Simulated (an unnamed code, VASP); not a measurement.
# Ni9Sb (Ni(110)-(1x2)-Sb surface alloy): VASP beside the unnamed code

One calculation is typed for both programs; each brings its own data sets. How far apart do they land? Of the first pair: The structure shown is the start of the unnamed-code relaxation below; VASP solves that cell, so the two are compared at the walk's first step.

Calculated with the unnamed code; plane waves, with VASP 6.6.1 beside it; LDA.

## 1. Starting point

The cell holds 10 atoms: 9 Ni and 1 Sb. Its edges and angles: a = 7.040 Å, b = 2.489 Å, c = 22.518 Å, α = 90.0°, β = 90.0°, γ = 90.0°. Vacuum lies along c.

## 2. The unnamed code: relaxation, LDA

The unnamed code runs on its default PAW (the set named soft_2) files.

The two programs are compared at the cell with which this relaxation starts, whose forces are those of its first step.

input.yaml

```yaml
crystal:
  lattice:
    - [7.04, 0.0, 0.0]
    - [0.0, 2.4890158698, 0.0]
    - [0.0, 0.0, 22.5180317396]
  atoms:
    - { symbol: Ni, position: [0.0, 0.0, 0.3774752651], spin: 0.7 }
    - { symbol: Ni, position: [0.5, 0.0, 0.3774752651], spin: 0.7 }
    - { symbol: Ni, position: [0.25, 0.5, 0.4327424372], spin: 0.7 }
    - { symbol: Ni, position: [0.75, 0.5, 0.4327424372], spin: 0.7 }
    - { symbol: Ni, position: [0.0, 0.0, 0.4880096092], spin: 0.7 }
    - { symbol: Ni, position: [0.5, 0.0, 0.4880096092], spin: 0.7 }
    - { symbol: Ni, position: [0.25, 0.5, 0.5432767813], spin: 0.7 }
    - { symbol: Ni, position: [0.75, 0.5, 0.5432767813], spin: 0.7 }
    - { symbol: Ni, position: [0.0, 0.0, 0.5985439534], spin: 0.7 }
    - { symbol: Sb, position: [0.5, 0.0, 0.6225247349] }
magnetization:
  spin_polarized: true
kpoints:
  mp_grid: { grid: [4, 11, 1] }
hamiltonian:
  xc: lda
scf:
  occupations: { method: fermi_dirac, width: 0.1 }
  convergence: { dr2_threshold: 1.0e-08 }
efield:
  axis: 3
  dipole_correction: true
  ramp_position: 0.97
  ramp_width: 0.06
relax:
  f_tol: 0.015
  max_steps: 90
  constraints: [{ sites: [0, 1, 2, 3] }]
output:
  write_potential: true
  write_density: true
  volumetric_format: npy
```

Run with:

```bash
$ dft run input.yaml --threads 4 --pin off --max-ram 6144MiB --backend cpu --events-out ev --progress --plain --runs-dir out
```

Numbers of over 12 decimals in the logs are rounded to 6 here.

Output:

```text
Engine: dft, aarch64-unknown-linux-gnu
Pseudopotentials: kind: paw
Pseudopotential: Ni, paw, valence charge 18, recommended cutoff 420 eV (normal), Ni.paw
Pseudopotential: Sb, paw, valence charge 15, recommended cutoff 420 eV (normal), Sb.paw
Functional definition: SPW92
  exchange = slater_x
  correlation = pw_c
Crystal: 10 atoms, lattice volume = 394.576 Å³
Basis set: ecut = 420 eV, 7721 PW (Γ)
Bands: 110, of which v1, the nominal top of the filled ones, is band 89 counted from 1 (88 counted from 0)
Symmetry: 4 space group operations
k-points: 18 of 44
Non-local potential: Ni, projectors of the file, l = 0: 3, l = 1: 2, l = 2: 3, l = 3: 1
Non-local potential: Sb, projectors of the file, l = 0: 2, l = 1: 2, l = 2: 2, l = 3: 2
PAW form: soft (Blöchl's): semilocal exchange-correlation on the pseudo side does not see the compensation charge
PAW frozen core: Ni, regenerated for the run's functional, and the local potential with it (the file was generated under x = pbe(κ = 0.804, μ = 0.219515), c = pbe(β = 0.066725))
PAW frozen core: Sb, regenerated for the run's functional, and the local potential with it (the file was generated under x = pbe(κ = 0.804, μ = 0.219515), c = pbe(β = 0.066725))
PAW one-centre angular grid: Ni, 590 points (default); XC on 64 Gauss nodes
PAW one-centre angular grid: Sb, 590 points (default); XC on 64 Gauss nodes
Initial density: superposition of atomic densities (neutral atoms: chi_scale 0, normalization atom)
Starting moments: Σ|m| = 6.3 μB on 9 of 10 sites
Initial wavefunctions: pseudopotential atomic-orbital guess
Functional: x = slater, c = lda
SCF iter   1: F=—  HF=-58280.929186 eV  |F-HF|=—  |Δ(HF+E_count)|=         —  Δρ=2.03e-2 (↑1.48e-2 ↓2.03e-2)  dr2=1.99e1  dr2_m=3.51e-1  M=6.323 μB ∫|m|=6.624 μB  β_m=1.00  ethr=3.10e-3  p=-0.000 e·Å  D=-3.43e-7 V/Å  ΔV_dip=0.00 eV  dr2_dipole=1.65e0  V_vac-E_F(+/−)=7.11/7.11 eV  ⟨swp⟩=11.1  Hψ=21207  notcnv=0  defer=140
Mixer restart at iter 1: flushing history
efield: sawtooth ramp at fractional position 0.9700 (set: `efield.ramp_position`, or a place that a band, a saddle search or an elastic batch's reference lends), width 0.0600; the density the first Hamiltonian is built on has a dipole p = -0.000 e·Å; the dipole correction subtracts the counter field D = -3.43e-7 V/Å, which shifts the + side's vacuum level by +0.00 eV against the − side's; the planar-averaged density in the ramp window peaks in size at 5.5e-6 e/Å³
preconditioner: auto → LDOS  [metal: Δε(μ)=0.005 eV  Ē_g=9.196 eV  σ=0.100 eV  W_gap=0.01  n_scr=68 (ndim 8)  ℏωp=19.2 eV  f_vac=0.621  D(μ)=19.54/eV (n_scr^D=172)]
spin=Collinear: LDOS preconditioning applied to the charge; magnetization (m = ρ↑ − ρ↓) channel mixes plain (no charge-response kernel on spin).
SCF iter   2: F=—  HF=-58281.740614 eV  |F-HF|=—  |Δ(HF+E_count)|=   8.11e-1  Δρ=1.43e-2 (↑1.43e-2 ↓1.28e-2)  dr2=4.87e0  dr2_m=9.67e-3  M=6.248 μB ∫|m|=6.715 μB  β_m=0.33  ethr=3.10e-3  p=0.041 e·Å  D=1.86e-2 V/Å  ΔV_dip=-0.42 eV  dr2_dipole=2.89e-1  V_vac-E_F(+/−)=5.85/6.27 eV  ⟨swp⟩=2.9  Hψ=6751  notcnv=0  defer=266
density mixer auto → msr1: a metal under ldos (density of states about μ 3.31 of a free-electron gas's, 68 screened modes)
SCF iter   3: F=—  HF=-58285.970013 eV  |F-HF|=—  |Δ(HF+E_count)|=    4.23e0  Δρ=4.89e-3 (↑3.74e-3 ↓4.89e-3)  dr2=6.57e-1  dr2_m=9.66e-3  M=6.238 μB ∫|m|=6.741 μB  β_m=0.39  ethr=2.75e-3  p=0.057 e·Å  D=2.60e-2 V/Å  ΔV_dip=-0.59 eV  dr2_dipole=4.44e-2  V_vac-E_F(+/−)=5.11/5.69 eV  ⟨swp⟩=3.2  Hψ=6572  notcnv=0  defer=258
SCF iter   4: F=—  HF=-58288.744393 eV  |F-HF|=—  |Δ(HF+E_count)|=    2.77e0  Δρ=5.94e-3 (↑2.78e-3 ↓5.94e-3)  dr2=1.84e-1  dr2_m=2.18e-2  M=6.082 μB ∫|m|=6.664 μB  β_m=0.70  ethr=3.71e-4  p=0.071 e·Å  D=3.23e-2 V/Å  ΔV_dip=-0.73 eV  dr2_dipole=5.99e-4  V_vac-E_F(+/−)=4.56/5.28 eV  ⟨swp⟩=2.9  Hψ=6128  notcnv=0  defer=261
SCF iter   5: F=—  HF=-58290.041722 eV  |F-HF|=—  |Δ(HF+E_count)|=         —  Δρ=7.25e-3 (↑4.34e-3 ↓7.25e-3)  dr2=1.13e-1  dr2_m=9.07e-2  M=5.569 μB ∫|m|=6.136 μB  β_m=0.70  ethr=1.04e-4  p=0.059 e·Å  D=2.71e-2 V/Å  ΔV_dip=-0.61 eV  dr2_dipole=9.71e-4  V_vac-E_F(+/−)=4.43/5.04 eV  ⟨swp⟩=2.8  Hψ=8395  notcnv=0  defer=267
SCF iter   6: F=—  HF=-58290.031770 eV  |F-HF|=—  |Δ(HF+E_count)|=   9.95e-3  Δρ=3.89e-3 (↑1.56e-3 ↓3.89e-3)  dr2=3.86e-2  dr2_m=1.74e-2  M=5.447 μB ∫|m|=5.988 μB  β_m=0.76  ethr=6.40e-5  p=0.059 e·Å  D=2.72e-2 V/Å  ΔV_dip=-0.61 eV  dr2_dipole=3.80e-4  V_vac-E_F(+/−)=4.41/5.02 eV  ⟨swp⟩=2.1  Hψ=6896  notcnv=0  defer=270
SCF iter   7: F=—  HF=-58290.033402 eV  |F-HF|=—  |Δ(HF+E_count)|=   1.63e-3  Δρ=2.97e-3 (↑1.68e-3 ↓2.97e-3)  dr2=4.80e-2  dr2_m=2.36e-3  M=5.496 μB ∫|m|=6.027 μB  β_m=0.63  ethr=2.18e-5  p=0.055 e·Å  D=2.50e-2 V/Å  ΔV_dip=-0.56 eV  dr2_dipole=4.68e-4  V_vac-E_F(+/−)=4.38/4.94 eV  ⟨swp⟩=2.4  Hψ=7561  notcnv=0  defer=266
[...]
SCF converged after 9 iterations
Magnetization: 4.7281 μB (90.8640 up, 86.1360 down)
Absolute magnetization: 5.1924 μB (∫|ρ↑−ρ↓|, with the PAW one-centre terms)
Spin contamination: 0.0701 ħ² per cell (⟨S²⟩ above its minimum at these occupations)
Per-site moments (μB) at R_I (Å): [(0.743625, 0.965523), (0.725602, 0.981191), (0.630299, 0.988915), (0.630299, 0.988915), (0.562123, 0.956559), (0.445952, 0.981191), (0.271013, 0.975969), (0.271013, 0.975969), (0.598939, 0.956559), (-0.000525403, 1.026719)]
Free energy (F): -58290.598264 eV
Harris-Foulkes:  -58290.598264 eV  (|F-HF|=4.94e-9)
Internal energy: -58290.038633 eV  (E = F + TS)
E sigma→0 (E₀):  -58290.318449 eV
Entropy (-TS):   -0.559631 eV (-55.963 meV/atom)
Fermi energy:    2.024606 eV
Dipole field:    D = 0.019464 V/Å  (p = 0.042442 e·Å, saw-weighted, corrected)
Work function:   Φ+ = 4.4026 eV   Φ− = 4.8408 eV
Levels:          The Fermi level and band energies are counted from a zero that moves with the ramp; work functions are not
--- Per-component energies (eV) ---
  E_band       = -5405.066890
  E_kinetic    = 2764.369564
  E_local      = -361670.776311  (includes V_loc(G=0)·N_el)
  E_nonlocal   = 6135.153750
  E_hartree    = 176848.676981
  E_xc         = -895.496077
  E_vxc        = -1078.037174  (∫ρ·V_xc dr)
  E_paw        = -18510.845047  (= ΣΔE_a)
  E_vpaw       = -5254.459491  (= ΣTr[D̂ρ^β])
  E_aug_tail   = 0.003995  (compensation charges beyond the density's cutoff)
  E_efield     = 0.000413  (sawtooth field / dipole correction)
  E_vefield    = 1.325102  (∫n·V_field dr)
  E_ewald      = 137034.408191
  E_core_change = 4.465908  (= ΣΔE_core)
  E_smearing   = -0.559631  (= −TS)
  E_closure    = -0.000000  (closes the sum)
  Σ components = -58290.598264   (vs F -58290.598264, Δ=0.00e0)
--- Forces (eV/Å), atoms counted from 1 ---
  atom   1  Ni     0.00000000     0.00000000     0.91898616
  atom   2  Ni     0.00000000     0.00000000     1.03916695
  atom   3  Ni     0.09289165     0.00000000    -0.97903128
  atom   4  Ni    -0.09289165     0.00000000    -0.97903128
  atom   5  Ni     0.00000000     0.00000000     0.00094044
  atom   6  Ni     0.00000000     0.00000000     0.00319344
  atom   7  Ni    -0.00205501     0.00000000    -0.00087982
  atom   8  Ni     0.00205501     0.00000000    -0.00087982
  atom   9  Ni     0.00000000     0.00000000    -0.00218345
  atom  10  Sb     0.00000000     0.00000000     0.00001883
  max |Σ_I F_I| component: 3.00e-4 eV/Å
--- Band table (eV; the first three rows and the last of 36) ---
  k-point 0 ↑: bands = [... 85 lower, 1.3397, 1.3476, 1.4313, 1.4714, 1.5202, 1.5431, 1.5749, 1.7638, ... 17 higher]
  k-point 1 ↑: bands = [... 85 lower, 1.2681, 1.3424, 1.3672, 1.4899, 1.5131, 1.5461, 1.7931, 1.8492, ... 17 higher]
  k-point 2 ↑: bands = [... 85 lower, 1.2351, 1.3292, 1.3792, 1.5079, 1.5488, 1.7040, 2.2015, 2.2559, ... 17 higher]
  k-point 17 ↓: bands = [... 85 lower, 2.1853, 2.2307, 2.3584, 2.7260, 2.8747, 3.5097, 3.8271, 4.1765, ... 17 higher]
--- Relaxed structure (6 steps of the walk, 6 accepted, 0 SCFs on fresh bases) ---
  F+E_penalty+E_count = -58290.59826442 eV   max|allowed force component| = 3.193e-3 eV/Å
  atoms:
    - { symbol: Ni, position: [0.0, 0.0, 0.377475] }
    - { symbol: Ni, position: [0.500000, 0.0, 0.377475] }
    - { symbol: Ni, position: [0.250000, 0.500000, 0.432742] }
    - { symbol: Ni, position: [0.75, 0.500000, 0.432742] }
    - { symbol: Ni, position: [0.0, 0.0, 0.481421] }
    - { symbol: Ni, position: [0.500000, 0.0, 0.483108] }
    - { symbol: Ni, position: [0.246566, 0.500000, 0.539201] }
    - { symbol: Ni, position: [0.753434, 0.500000, 0.539201] }
    - { symbol: Ni, position: [0.0, 0.0, 0.584402] }
    - { symbol: Sb, position: [0.500000, 0.0, 0.601243] }
```

It took 6.3 min on 4 threads of Arm Neoverse V2, shared host; peak memory 1.8 GiB.

[end of part 1 of 3]

[Lines on the potential files, build, host, timing and source positions are cut from VASP's logs without a mark.]

[Logs are printed without paths, hosts, clocks, repeated set-up lines and the standing remarks that a program may print on its own settings, such as how far it seeks lower states.]

[Hosts, paths, dates, database ids (printed as entryN), source tags and the programs' standing remarks are cut or masked in the printed files.]

[VASP runs that did not converge can be left out without a line of their own.]
